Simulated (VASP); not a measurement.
# BiBrO (P1) in VASP: single point with r2SCAN

Aim: the single point of BiBrO with r2SCAN.

Program: VASP 6.6.1. These are calculated values, not measurements. Logs are shortened: lines on timing, memory, paths and dates and some standing lists are left out, and cuts for length are marked.

## (1) Starting point

The typed cell holds 6 atoms: a = 3.989 Å, b = 4.001 Å, c = 8.308 Å, α = 90.48°, β = 89.39°, γ = 89.89°.

The cell was built by a generator and needn't be a form met in nature.

## (2) Single point, r2SCAN

Contents of POSCAR:

```
BiBrO
1.0
    3.9893816900      0.0037604200      0.0214758400
    0.0037604200      4.0010844800     -0.0169047000
    0.0442981500     -0.0348687900      8.3080275400
O Br Bi
2 2 2
Direct
    0.0015470000      0.9841970000      0.0062300000
    0.5113300000      0.5148070000      0.9978880000
    0.0053610000      0.4902680000      0.6498880000
    0.4861090000      0.0029860000      0.3593660000
    0.0159790000      0.4923020000      0.1445550000
    0.4997440000      0.9854670000      0.8518870000
```

Contents of INCAR.step1:

```
  ALGO = Normal
  EDIFF = 1E-4
  ENCUT = 520
  GGA = PE
  ISMEAR = -1
  LASPH = True
  LCHARG = False
  LREAL = False
  LWAVE = True
  NBANDS = 37
  NELM = 100
  PREC = Accurate
  SIGMA = 0.1
```

Contents of INCAR.step2:

```
  ALGO = Normal
  EDIFF = 1E-6
  ENCUT = 520
  ISIF = 2
  ISMEAR = -1
  ISTART = 1
  LASPH = True
  LCHARG = False
  LMIXTAU = True
  LREAL = False
  LWAVE = False
  METAGGA = R2SCAN
  NBANDS = 37
  NELM = 100
  PREC = Accurate
  SIGMA = 0.1
```

Contents of KPOINTS:

```
Automatic mesh
0
Gamma
  5 5 2
  0 0.5 0
```

Potentials or basis: VASP PAW PBE potentials, release 64 (O, Br, Bi_d).

Run with:

```console
$ cat potpaw_PBE.64/O/POTCAR potpaw_PBE.64/Br/POTCAR potpaw_PBE.64/Bi_d/POTCAR > POTCAR
$ cp INCAR.step1 INCAR
$ mpirun -np 1 vasp_std > vasp.out
$ cp INCAR.step2 INCAR
$ mpirun -np 1 vasp_std > vasp.out
```

OUTCAR:

```text
EDIFF = 1E-6
   ENCUT = 520
   ISIF = 2
   ISMEAR = -1
   ISTART = 1
   LASPH = True
   LREAL = False
   METAGGA = R2SCAN
   NELM = 100
   PREC = Accurate

 ion  position               nearest neighbor table
   1  0.002  0.984  0.006-   5 2.29   5 2.33   6 2.35   6 2.39
   2  0.511  0.515  0.998-   6 2.25   5 2.31   5 2.37   6 2.43
   3  0.005  0.490  0.650-   6 3.27   6 3.27   6 3.30   6 3.31
   4  0.486  0.003  0.359-   5 3.26   5 3.30
   5  0.016  0.492  0.145-   1 2.29   2 2.31   1 2.33   2 2.37   4 3.26   4 3.30   6 3.68   6 3.68
                             6 3.77   6 3.78
   6  0.500  0.985  0.852-   2 2.25   1 2.35   1 2.39   2 2.43   3 3.27   3 3.27   3 3.30   3 3.31
                             5 3.68   5 3.68   5 3.77   5 3.78

  LATTYP: Found a triclinic cell.
 ALAT       =    11.4572690611
 B/A-ratio  =     0.3482017613
 C/A-ratio  =     0.3492212618
 COS(alpha) =     0.0018596678
 COS(beta)  =     0.0073984676
 COS(gamma) =     0.6886365631

  Lattice vectors:

 A1 = (  -7.9344652300,  -0.0423896300,   8.2650758600)
 A2 = (  -3.9893816900,  -0.0037604200,  -0.0214758400)
 A3 = (  -0.0037604200,  -4.0010844800,   0.0169047000)

Analysis of symmetry for initial positions (statically):
=====================================================================
 Subroutine PRICEL returns:
 Original cell was already a primitive cell.

 Routine SETGRP: Setting up the symmetry group for a
 triclinic supercell.

 Subroutine GETGRP returns: Found  1 space group operations
 (whereof  1 operations were pure point group operations)
 out of a pool of  2 trial point group operations.

The static configuration has the point symmetry C_1 .

Analysis of symmetry for dynamics (positions and initial velocities):
=====================================================================
 Subroutine PRICEL returns:
 Original cell was already a primitive cell.

 Routine SETGRP: Setting up the symmetry group for a
 triclinic supercell.

 Subroutine GETGRP returns: Found  1 space group operations
 (whereof  1 operations were pure point group operations)
 out of a pool of  2 trial point group operations.

The dynamic configuration has the point symmetry C_1 .

 Subroutine INISYM returns: Found  1 space group operations
 (whereof  1 operations are pure point group operations),
 and found     1 'primitive' translations

----------------------------------------------------------------------------------------

                                     Primitive cell

  volume of cell :     132.6052

  direct lattice vectors                    reciprocal lattice vectors
     3.989381690  0.003760420  0.021475840     0.250672839 -0.000241246 -0.001337592
     0.003760420  4.001084480 -0.016904700    -0.000241246  0.249936903  0.001050271
     0.044298150 -0.034868790  8.308027540    -0.000648468  0.000509181  0.120371108

  length of vectors
     3.989441267  4.001121958  8.308218808     0.250676524  0.249939226  0.120373932

  position of ions in fractional coordinates (direct lattice)
     0.001547000  0.984197000  0.006230000
     0.511330000  0.514807000  0.997888000
     0.005361000  0.490268000  0.649888000
     0.486109000  0.002986000  0.359366000
     0.015979000  0.492302000  0.144555000
     0.499744000  0.985467000  0.851887000

  ion indices of the primitive-cell ions
   primitive index   ion index
                 1           1
                 2           2
                 3           3
                 4           4
                 5           5
                 6           6

----------------------------------------------------------------------------------------

 KPOINTS: Automatic mesh

Automatic generation of k-mesh.
 Grid dimensions read from file:
 generate k-points for:    5    5    2

 Generating k-lattice:

  Cartesian coordinates                     Fractional coordinates (reciprocal lattice)
     0.050134568 -0.000048249 -0.000267518     0.200000000  0.000000000  0.000000000
    -0.000048249  0.049987381  0.000210054    -0.000000000  0.200000000  0.000000000
    -0.000324234  0.000254590  0.060185554     0.000000000  0.000000000  0.500000000

  Length of vectors
     0.050135305  0.049987845  0.060186966

  Shift w.r.t. Gamma in fractional coordinates (k-lattice)
     0.000000000  0.500000000  0.000000000

 Subroutine IBZKPT returns following result:
 ===========================================

 Found     26 irreducible k-points:

 Following reciprocal coordinates:
            Coordinates               Weight
 -0.000000  0.100000  0.000000      2.000000
  0.200000  0.100000 -0.000000      2.000000
  0.400000  0.100000 -0.000000      2.000000
 -0.400000  0.100000  0.000000      2.000000
 -0.200000  0.100000 -0.000000      2.000000
 -0.000000  0.300000  0.000000      2.000000
[... 16 lines left out ...]
 -0.200000  0.300000  0.500000      2.000000
 -0.000000  0.500000  0.500000      1.000000
 [... further k-points ...]
   k-points           NKPTS =     26   k-points in BZ     NKDIM =     26   number of bands    NBANDS=     37
   number of dos      NEDOS =    301   number of ions     NIONS =      6
   total plane-waves  NPLWV =  57600
   dimension x,y,z NGX =    30 NGY =   30 NGZ =   64
   dimension x,y,z NGXF=    60 NGYF=   60 NGZF=  128
   ions per type =               2   2   2
   NGX,Y,Z   is equivalent  to a cutoff of  12.50, 12.46, 12.81 a.u.
   NGXF,Y,Z  is equivalent  to a cutoff of  25.00, 24.93, 25.61 a.u.
 SYSTEM =  unknown system
   PREC   = accura    normal or accurate (medium, high low for compatibility)
   ISTART =      1    job   : 0-new  1-cont  2-samecut
   ICHARG =      0    charge: 1-file 2-atom 10-const
   ISPIN  =      1    spin polarized calculation?
   LNONCOLLINEAR =      F non collinear calculations
   LSORBIT =      F    spin-orbit coupling
   LASPH  =      T    aspherical Exc in radial PAW
   ENCUT  =  520.0 eV  38.22 Ry    6.18 a.u.   7.42  7.44 15.45*2*pi/ulx,y,z
   NELM   =    100;   NELMIN=  2; NELMDL=  0     # of ELM steps
   EDIFF  = 0.1E-05   stopping-criterion for ELM
   LREAL  =      F    real-space projection
   EDIFFG = 0.1E-04   stopping-criterion for IOM
   NSW    =      0    number of steps for IOM
   IBRION =     -1    ionic relax: 0-MD 1-quasi-New 2-CG
   NFREE  =      0    steps in history (QN), initial steepest desc. (CG)
   ISIF   =      2    stress and relaxation
   ISYM   =      2    0-nonsym 1-usesym 2-fastsym
   POTIM  = 0.5000    time-step for ionic-motion
   TEBEG  =    0.0;   TEEND  =   0.0 temperature during run
   PSTRESS=    0.0 pullay stress
   NELECT =      56.0000    total number of electrons
   NUPDOWN=      -1.0000    fix difference up-down
   EMIN   =  10.00;   EMAX   =-10.00  energy-range for DOS
   EFERMI =   0.00;   METHOD = LEGACY
   ISMEAR =    -1;   SIGMA  =   0.10  broadening in eV -4-tet -1-fermi 0-gaus
   EFERMI_NEDOS =   21; number of points for ismear=-14 and -15
   IALGO  =     38    algorithm
   IMIX   =      4    mixing-type and parameters
     AMIX     =   0.40;   BMIX     =  1.00
     AMIX_MAG =   1.60;   BMIX_MAG =  1.00
  volume/ion in A,a.u.               =      22.10       149.14
  Fermi-wavevector in a.u.,A,eV,Ry     =   1.228242  2.321041 20.525456  1.508578
  Thomas-Fermi vector in A             =   2.363175
   LORBIT       =      0    0 simple, 1 ext, 2 COOP (PROOUT), +10 PAW based schemes
   METAGGA = R2SCAN    functional components
   LHFCALC =     F    Hartree Fock is set to
   AEXX    =    0.0000 exact exchange contribution
   IVDW    =     0    specifies the selected vdW correction
   LEPSILON=     F    determine dielectric tensor
   LRPA    =     F    only Hartree local field effects (RPA)
 non-spin polarized calculation
  energy-cutoff  :      520.00
  volume of cell :      132.61
 maximum number of plane-waves:      3599
 NGX is ok and might be reduce to    30
   NGX = 15   NGY = 15   NGZ = 31

 number of electron      56.0000005 magnetization

 Free energy of the ion-electron system (eV)
  ---------------------------------------------------
  ext. energy  EPLUGINS =         0.00000000
  ---------------------------------------------------
  free energy    TOTEN  =      -162.71687775 eV

  energy without entropy =     -162.71687615  energy(sigma->0) =     -162.71687695

 E-fermi :   4.6693     XC(G=0): -10.2376

 val. band max:        3.2412734974   @ k =  -0.2000   0.1000  -0.0000
 cond. band min:       5.9021266375   @ k =   0.0000   0.1000   0.5000
 fundamental gap:      2.6608531401
 Fermi energy:         4.6693025522

 k-point     1 :      -0.0000    0.1000    0.0000
  band No.  band energies     occupation
      1     -19.9456      2.00000
      2     -19.7810      2.00000
      3     -19.7655      2.00000
      4     -19.7433      2.00000
      5     -19.7040      2.00000
      6     -19.6778      2.00000
[... 29 lines left out ...]
     36      11.7074      0.00000
     37      12.7284      0.00000

 k-point     2 :       0.2000    0.1000   -0.0000
  band No.  band energies     occupation
      1     -19.9364      2.00000
      2     -19.7918      2.00000
      3     -19.7671      2.00000
      4     -19.7408      2.00000
      5     -19.7136      2.00000
      6     -19.6653      2.00000
[... 29 lines left out ...]
     36      12.4783      0.00000
     37      13.4382      0.00000

 k-point     3 :       0.4000    0.1000   -0.0000
  band No.  band energies     occupation
      1     -19.9108      2.00000
      2     -19.8508      2.00000
      3     -19.7593      2.00000
      4     -19.7361      2.00000
      5     -19.7257      2.00000
      6     -19.6638      2.00000
[... 29 lines left out ...]
     36      13.0489      0.00000
     37      13.1125      0.00000
[... 761 lines left out ...]
 k-point    23 :      -0.2000    0.3000    0.5000
  band No.  band energies     occupation
      1     -19.9250      2.00000
      2     -19.8325      2.00000
      3     -19.7605      2.00000
      4     -19.7363      2.00000
      5     -19.7190      2.00000
      6     -19.6601      2.00000
[... 29 lines left out ...]
     36      13.6318      0.00000
     37      13.6798      0.00000

 k-point    24 :      -0.0000    0.5000    0.5000
  band No.  band energies     occupation
      1     -19.8947      2.00000
      2     -19.8537      2.00000
      3     -19.7649      2.00000
      4     -19.7411      2.00000
      5     -19.7175      2.00000
      6     -19.6716      2.00000
[... 29 lines left out ...]
     36      13.1608      0.00000
     37      13.4577      0.00000

 [... further k-points ...]
[... 5 lines left out ...]
  --------------------------------------------------------------------------------------
  -------------------------------------------------------------------------------------
  Total       -2.4929658     -1.8630954     -1.4330730     -0.0999284     -0.2606324     -0.5345458
  in kB      -30.1207812    -22.5104936    -17.3148302     -1.2073660     -3.1490409     -6.4585468
  external PRESSURE =     -23.3153683 kB  Pullay stress =       0.0000000 kB

 VOLUME and BASIS-vectors are now :
 -----------------------------------------------------------------------------
  energy-cutoff  :      520.00
  volume of cell :      132.61
      direct lattice vectors                 reciprocal lattice vectors
     3.989381690  0.003760420  0.021475840     0.250672839 -0.000241246 -0.001337592
     0.003760420  4.001084480 -0.016904700    -0.000241246  0.249936903  0.001050271
     0.044298150 -0.034868790  8.308027540    -0.000648468  0.000509181  0.120371108

 POSITION                                       TOTAL-FORCE (eV/Angst)
 -----------------------------------------------------------------------------------
      0.01015      3.93764      0.03515         0.162011      0.520477     -0.518118
      2.08603      2.02691      8.29276        -0.241240     -0.716535      0.114535
      0.05202      1.93896      5.39111        -0.020810      0.144923      0.688651
      1.95520      0.00124      2.99601         0.059361     -0.051722     -0.767346
      0.07200      1.96476      1.19299        -0.109300      0.057140      0.888718
      2.03511      3.91511      7.07157         0.149978      0.045718     -0.406440
 -----------------------------------------------------------------------------------
    total drift:                               -0.000447     -0.001609      0.000983

  FREE ENERGIE OF THE ION-ELECTRON SYSTEM (eV)
  ---------------------------------------------------
  free  energy   TOTEN  =      -162.7168777546 eV

  energy  without entropy=     -162.7168761531  energy(sigma->0) =     -162.71687695
```

Run time: 6.5 min. Hardware: 1 thread of Intel Xeon Platinum 8488C (Sapphire Rapids), shared host; peak memory 0.3 GiB.

What came out:

```
Free energy            : -162.7169 eV
Pressure               : -2.3 GPa
Largest force          : 0.897 eV/Å
Band gap on the k mesh : 2.66 eV, indirect (least direct gap 2.72 eV)
```

Forces in eV/Å, atoms in the order of the input:
```
O    0.162  0.520 -0.518
O   -0.241 -0.717  0.115
Br  -0.021  0.145  0.689
Br   0.059 -0.052 -0.767
Bi  -0.109  0.057  0.889
Bi   0.150  0.046 -0.406
```

Levels at points of the mesh, in eV from the valence-band top:
```tsv
k point	band 24	band 25	band 26	band 27	band 28	band 29	band 30	band 31	band 32	band 33
(0.00, 0.50, 0.00)	-1.04	-0.43	-0.24	-0.10	-0.06	4.50	4.87	4.93	5.26	5.36
(0.00, 0.50, 0.50)	-0.86	-0.43	-0.20	-0.11	-0.04	4.40	4.70	4.95	5.18	5.36
```

Caveat: the PAW data sets were made with another functional, which shifts forces and pressure a little; spin-orbit coupling is left out, which as a rule narrows the gap of such compounds by several tenths of an eV. r2SCAN opens gaps a little over a GGA but as a rule still falls short of measured ones.
